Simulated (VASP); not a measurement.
# Na5FeSO2 (P4/mmm) in VASP: single point with LDA+U

Aim: the single point of Na5FeSO2 with LDA+U.

All numbers are computed with VASP 6.6.1; they aren't measurements. Logs are shortened: lines on timing, memory, paths and dates and some standing lists are left out, and cuts for length are marked.

## (1) The crystal as given

The structure is tetragonal, space group P4/mmm (No. 123). The conventional cell has a = 4.625 Å, b = 4.625 Å, c = 8.103 Å, α = 90.00°, β = 90.00°, γ = 90.00°. Around Na (site symmetry 4/mmm) lie 2 O at 2.28 Å. Na (site symmetry 2mm) is surrounded by 2 O at 2.33 Å. S (site symmetry 4/mmm) has 12 Na at 3.04 to 3.27 Å as nearest neighbours. Fe (site symmetry 4/mmm) is surrounded by 2 O at 1.77 Å. O (site symmetry 4mm) is surrounded by 1 Fe at 1.77 Å.

The cell was built by a generator and needn't be a form met in nature.

## (2) Single point, LDA+U

Input file INCAR:

```
PREC = Accurate
ENCUT = 520
EDIFF = 1E-7
ISMEAR = 1
SIGMA = 0.1086
LREAL = F
LASPH = T
NELM = 150
ALGO = Normal
ISIF = 2
LWAVE = F
LCHARG = F
LMAXMIX = 4
LDAU = T
LDAUTYPE = 2
LDAUL = -1 -1 2 -1
LDAUU = 0 0 5 0
LDAUJ = 0 0 0 0
LDAUPRINT = 1
GGA = CA
NBANDS = 40
```

Input file KPOINTS:

```
Automatic mesh
0
Gamma
  4 4 3
```

Input file POSCAR:

```
Na5FeSO2
1.0
    4.6250247100      0.0000000000      0.0000000000
    0.0000000000      4.6250247100      0.0000000000
    0.0000000000      0.0000000000      8.1033751300
Na S Fe O
5 1 1 2
Direct
    0.0000000000      0.0000000000      0.5000000000
    0.0000000000      0.5000000000      0.2558000000
    0.5000000000      0.0000000000      0.2558000000
    0.0000000000      0.5000000000      0.7442000000
    0.5000000000      0.0000000000      0.7442000000
    0.5000000000      0.5000000000      0.5000000000
    0.0000000000      0.0000000000      0.0000000000
    0.0000000000      0.0000000000      0.2187000000
    0.0000000000      0.0000000000      0.7813000000
```

Potentials or basis: VASP PAW LDA potentials, release 64 (Na_pv, S, Fe, O).

The run is started by

```
> cat potpaw_LDA.64/Na_pv/POTCAR potpaw_LDA.64/S/POTCAR potpaw_LDA.64/Fe/POTCAR potpaw_LDA.64/O/POTCAR > POTCAR
> mpirun -np 1 vasp_std > vasp.out
```

OUTCAR:

```text
PREC = Accurate
   ENCUT = 520
   EDIFF = 1E-7
   ISMEAR = 1
   LREAL = F
   LASPH = T
   NELM = 150
   ISIF = 2
   GGA = CA

 ion  position               nearest neighbor table
   1  0.000  0.000  0.500-   8 2.28   9 2.28
   2  0.000  0.500  0.256-   8 2.33   8 2.33
   3  0.500  0.000  0.256-   8 2.33   8 2.33
   4  0.000  0.500  0.744-   9 2.33   9 2.33
   5  0.500  0.000  0.744-   9 2.33   9 2.33
   6  0.500  0.500  0.500-
   7  0.000  0.000  0.000-   8 1.77   9 1.77
   8  0.000  0.000  0.219-   7 1.77   1 2.28   3 2.33   2 2.33   2 2.33   3 2.33
   9  0.000  0.000  0.781-   7 1.77   1 2.28   5 2.33   4 2.33   4 2.33   5 2.33

  LATTYP: Found a simple tetragonal cell.
 ALAT       =     4.6250247100
 C/A-ratio  =     1.7520717484

  Lattice vectors:

 A1 = (   4.6250247100,   0.0000000000,   0.0000000000)
 A2 = (   0.0000000000,   4.6250247100,   0.0000000000)
 A3 = (   0.0000000000,   0.0000000000,   8.1033751300)

Analysis of symmetry for initial positions (statically):
=====================================================================
 Subroutine PRICEL returns:
 Original cell was already a primitive cell.

 Routine SETGRP: Setting up the symmetry group for a
 simple tetragonal supercell.

 Subroutine GETGRP returns: Found 16 space group operations
 (whereof 16 operations were pure point group operations)
 out of a pool of 16 trial point group operations.

The static configuration has the point symmetry D_4h.

Analysis of symmetry for dynamics (positions and initial velocities):
=====================================================================
 Subroutine PRICEL returns:
 Original cell was already a primitive cell.

 Routine SETGRP: Setting up the symmetry group for a
 simple tetragonal supercell.

 Subroutine GETGRP returns: Found 16 space group operations
 (whereof 16 operations were pure point group operations)
 out of a pool of 16 trial point group operations.

The dynamic configuration has the point symmetry D_4h.

 Subroutine INISYM returns: Found 16 space group operations
 (whereof 16 operations are pure point group operations),
 and found     1 'primitive' translations

----------------------------------------------------------------------------------------

                                     Primitive cell

  volume of cell :     173.3381

  direct lattice vectors                    reciprocal lattice vectors
     4.625024710  0.000000000  0.000000000     0.216215061  0.000000000  0.000000000
     0.000000000  4.625024710  0.000000000     0.000000000  0.216215061  0.000000000
     0.000000000  0.000000000  8.103375130     0.000000000  0.000000000  0.123405369

  length of vectors
     4.625024710  4.625024710  8.103375130     0.216215061  0.216215061  0.123405369

  position of ions in fractional coordinates (direct lattice)
     0.000000000  0.000000000  0.500000000
     0.000000000  0.500000000  0.255800000
     0.500000000  0.000000000  0.255800000
     0.000000000  0.500000000  0.744200000
     0.500000000  0.000000000  0.744200000
     0.500000000  0.500000000  0.500000000
     0.000000000  0.000000000  0.000000000
     0.000000000  0.000000000  0.218700000
     0.000000000  0.000000000  0.781300000

  ion indices of the primitive-cell ions
   primitive index   ion index
                 1           1
                 2           2
                 3           3
                 4           4
                 5           5
                 6           6
                 7           7
                 8           8
                 9           9
[... 53 lines left out ...]
   ISPIN  =      1    spin polarized calculation?
   LNONCOLLINEAR =      F non collinear calculations
   LSORBIT =      F    spin-orbit coupling
   LASPH  =      T    aspherical Exc in radial PAW
   ENCUT  =  520.0 eV  38.22 Ry    6.18 a.u.   8.60  8.60 15.07*2*pi/ulx,y,z
   NELM   =    150;   NELMIN=  2; NELMDL= -5     # of ELM steps
   EDIFF  = 0.1E-06   stopping-criterion for ELM
   LREAL  =      F    real-space projection
   EDIFFG = 0.1E-05   stopping-criterion for IOM
   NSW    =      0    number of steps for IOM
   IBRION =     -1    ionic relax: 0-MD 1-quasi-New 2-CG
   NFREE  =      0    steps in history (QN), initial steepest desc. (CG)
   ISIF   =      2    stress and relaxation
   ISYM   =      2    0-nonsym 1-usesym 2-fastsym
   POTIM  = 0.5000    time-step for ionic-motion
   TEBEG  =    0.0;   TEEND  =   0.0 temperature during run
   PSTRESS=    0.0 pullay stress
   NELECT =      61.0000    total number of electrons
   NUPDOWN=      -1.0000    fix difference up-down
   EMIN   =  10.00;   EMAX   =-10.00  energy-range for DOS
   EFERMI =   0.00;   METHOD = LEGACY
   ISMEAR =     1;   SIGMA  =   0.11  broadening in eV -4-tet -1-fermi 0-gaus
   EFERMI_NEDOS =   21; number of points for ismear=-14 and -15
   IALGO  =     38    algorithm
   IMIX   =      4    mixing-type and parameters
     AMIX     =   0.40;   BMIX     =  1.00
     AMIX_MAG =   1.60;   BMIX_MAG =  1.00
  volume/ion in A,a.u.               =      19.26       129.97
  Fermi-wavevector in a.u.,A,eV,Ry     =   1.155811  2.184166 18.176005  1.335899
  Thomas-Fermi vector in A             =   2.292436
   LORBIT       =      0    0 simple, 1 ext, 2 COOP (PROOUT), +10 PAW based schemes
 LDA+U is selected, type is set to LDAUTYPE =  2
   angular momentum for each species LDAUL =    -1   -1    2   -1
   U (eV)           for each species LDAUU =   0.0  0.0  5.0  0.0
   J (eV)           for each species LDAUJ =   0.0  0.0  0.0  0.0
   GGA     = CA    functional components
   LHFCALC =     F    Hartree Fock is set to
   AEXX    =    0.0000 exact exchange contribution
   IVDW    =     0    specifies the selected vdW correction
   LEPSILON=     F    determine dielectric tensor
   LRPA    =     F    only Hartree local field effects (RPA)
 non-spin polarized calculation
 Methfessel and Paxton  Order N= 1 SIGMA  =   0.11
  energy-cutoff  :      520.00
  volume of cell :      173.34
 maximum number of plane-waves:      4711
 NGX is ok and might be reduce to    36
   NGX = 17   NGY = 17   NGZ = 31

atom =   7  type =  3  l = 2

 onsite density matrix

spin component  1

  0.9111  0.0000 -0.0000  0.0000  0.0000
  0.0000  0.3354 -0.0000 -0.0000  0.0000
 -0.0000 -0.0000  0.7511 -0.0000  0.0000
  0.0000 -0.0000 -0.0000  0.3354 -0.0000
  0.0000  0.0000  0.0000 -0.0000  0.9148

spin component  2

  0.9111  0.0000 -0.0000  0.0000  0.0000
  0.0000  0.3354 -0.0000 -0.0000  0.0000
 -0.0000 -0.0000  0.7511 -0.0000  0.0000
  0.0000 -0.0000 -0.0000  0.3354 -0.0000
  0.0000  0.0000  0.0000 -0.0000  0.9148

 occupancies and eigenvectors

  o =  0.3354  v =  0.0000 -0.0246 -0.0000  0.9997  0.0000  0.0000  0.0000  0.0000  0.0000  0.0000      0.0000  0.0000  0.0000  0.0000  0.0000  0.0000  0.0000  0.0000  0.0000  0.0000
  o =  0.3354  v =  0.0000  0.0000  0.0000  0.0000  0.0000  0.0000 -0.0246 -0.0000  0.9997  0.0000      0.0000  0.0000  0.0000  0.0000  0.0000  0.0000  0.0000  0.0000  0.0000  0.0000
  o =  0.3354  v =  0.0000  0.0000  0.0000  0.0000  0.0000  0.0000 -0.9997 -0.0000 -0.0246 -0.0000      0.0000  0.0000  0.0000  0.0000  0.0000  0.0000  0.0000  0.0000  0.0000  0.0000
  o =  0.3354  v =  0.0000 -0.9997 -0.0000 -0.0246 -0.0000  0.0000  0.0000  0.0000  0.0000  0.0000      0.0000  0.0000  0.0000  0.0000  0.0000  0.0000  0.0000  0.0000  0.0000  0.0000
  o =  0.7511  v =  0.0000  0.0000 -1.0000 -0.0000 -0.0000  0.0000  0.0000  0.0000  0.0000  0.0000      0.0000  0.0000  0.0000  0.0000  0.0000  0.0000  0.0000  0.0000  0.0000  0.0000
  o =  0.7511  v =  0.0000  0.0000  0.0000  0.0000  0.0000  0.0000  0.0000 -1.0000 -0.0000 -0.0000      0.0000  0.0000  0.0000  0.0000  0.0000  0.0000  0.0000  0.0000  0.0000  0.0000
  o =  0.9111  v =  1.0000  0.0000  0.0000  0.0000  0.0000  0.0000  0.0000  0.0000  0.0000  0.0000      0.0000  0.0000  0.0000  0.0000  0.0000  0.0000  0.0000  0.0000  0.0000  0.0000
  o =  0.9111  v =  0.0000  0.0000  0.0000  0.0000  0.0000  1.0000  0.0000  0.0000  0.0000  0.0000      0.0000  0.0000  0.0000  0.0000  0.0000  0.0000  0.0000  0.0000  0.0000  0.0000
  o =  0.9148  v =  0.0000  0.0000  0.0000  0.0000  0.0000  0.0000 -0.0000  0.0000  0.0000 -1.0000      0.0000  0.0000  0.0000  0.0000  0.0000  0.0000  0.0000  0.0000  0.0000  0.0000
  o =  0.9148  v =  0.0000 -0.0000  0.0000  0.0000 -1.0000  0.0000  0.0000  0.0000  0.0000  0.0000      0.0000  0.0000  0.0000  0.0000  0.0000  0.0000  0.0000  0.0000  0.0000  0.0000

 number of electron      61.0000022 magnetization

 Free energy of the ion-electron system (eV)
  ---------------------------------------------------
  ext. energy  EPLUGINS =         0.00000000
  ---------------------------------------------------
  free energy    TOTEN  =       -36.49844350 eV

  energy without entropy =      -36.46618333  energy(sigma->0) =      -36.48769011

 E-fermi :   2.5857     XC(G=0):  -8.6606

 val. band max:        2.5785579077   @ k =   0.5000   0.5000   0.0000
 cond. band min:       2.6079275828   @ k =   0.2500   0.2500   0.3333
 fundamental gap:      0.0293696751
 Fermi energy:         2.5856555306

 k-point     1 :       0.0000    0.0000    0.0000
  band No.  band energies     occupation
      1     -22.6342      2.00000
      2     -22.6342      2.00000
      3     -22.5740      2.00000
      4     -22.3788      2.00000
      5     -22.3788      2.00000
      6     -22.3762      2.00000
[... 505 lines left out ...]
     39       6.6505      0.00000
     40       7.1889      0.00000

------------------------ aborting loop because EDIFF is reached ----------------------------------------

  FORCE on cell =-STRESS in cart. coord.  units (eV):
  Direction    XX          YY          ZZ          XY          YZ          ZX
  --------------------------------------------------------------------------------------
  -------------------------------------------------------------------------------------
  Total       -2.9806640     -2.9806640     -8.1636201      0.0000000      0.0000000     -0.0000000
  in kB      -27.5505035    -27.5505035    -75.4569613      0.0000000      0.0000000     -0.0000000
  external PRESSURE =     -43.5193228 kB  Pullay stress =       0.0000000 kB

 VOLUME and BASIS-vectors are now :
 -----------------------------------------------------------------------------
  energy-cutoff  :      520.00
  volume of cell :      173.34
      direct lattice vectors                 reciprocal lattice vectors
     4.625024710  0.000000000  0.000000000     0.216215061  0.000000000  0.000000000
     0.000000000  4.625024710  0.000000000     0.000000000  0.216215061  0.000000000
     0.000000000  0.000000000  8.103375130     0.000000000  0.000000000  0.123405369

 POSITION                                       TOTAL-FORCE (eV/Angst)
 -----------------------------------------------------------------------------------
      0.00000      0.00000      4.05169         0.000000     -0.000000      0.000000
      0.00000      2.31251      2.07284        -0.000000     -0.000000     -0.084666
      2.31251      0.00000      2.07284         0.000000      0.000000     -0.084666
      0.00000      2.31251      6.03053         0.000000     -0.000000      0.084666
      2.31251      0.00000      6.03053         0.000000     -0.000000      0.084666
      2.31251      2.31251      4.05169         0.000000     -0.000000      0.000000
      0.00000      0.00000      0.00000         0.000000     -0.000000      0.000000
      0.00000      0.00000      1.77221         0.000000     -0.000000     -1.199480
      0.00000      0.00000      6.33117        -0.000000     -0.000000      1.199480
 -----------------------------------------------------------------------------------
    total drift:                                0.000000     -0.000000     -0.000000

  FREE ENERGIE OF THE ION-ELECTRON SYSTEM (eV)
  ---------------------------------------------------
  free  energy   TOTEN  =       -36.4984434963 eV

  energy  without entropy=      -36.4661833259  energy(sigma->0) =      -36.48769011
```

Wall time 71 s (1 thread of Intel Xeon Platinum 8488C (Sapphire Rapids), shared host); peak memory 0.25 GiB.

Results:

```
Free energy            : -36.4984 eV
Pressure               : -4.4 GPa
Largest force          : 1.199 eV/Å
Band gap on the k mesh : none (metal or under the smearing width)
```

Forces on the atoms (eV/Å):
```
Na   0.000  0.000  0.000
Na   0.000  0.000 -0.085
Na   0.000  0.000 -0.085
Na   0.000  0.000  0.085
Na   0.000  0.000  0.085
S    0.000  0.000  0.000
Fe   0.000  0.000  0.000
O    0.000  0.000 -1.199
O    0.000  0.000  1.199
```

Levels at points of the mesh, in eV from the Fermi level:
```csv
k point,band 26,band 27,band 28,band 29,band 30,band 31,band 32,band 33,band 34,band 35
"(0.00, 0.00, 0.00)",-3.26,-2.92,-2.92,-2.35,-2.11,-0.25,0.06,0.06,1.87,2.42
"(0.50, 0.00, 0.00)",-3.30,-2.92,-2.58,-2.17,-2.03,0.05,0.07,0.13,2.05,2.20
"(0.50, 0.50, 0.00)",-3.60,-3.31,-2.33,-2.09,-1.84,-0.01,-0.01,1.40,1.65,1.65
```

Eigenvalues of the final occupation matrices:
```csv
site,spin,trace,eigenvalues
site 7 d,1,3.25,0.34 0.34 0.75 0.91 0.91
site 7 d,2,3.25,0.34 0.34 0.75 0.91 0.91
```

Caveat: an odd number of electrons without spin polarisation forces a metal; a magnetic or distorted state may lie lower; the run has no spin polarisation; U without spin polarisation on a metal has little footing.
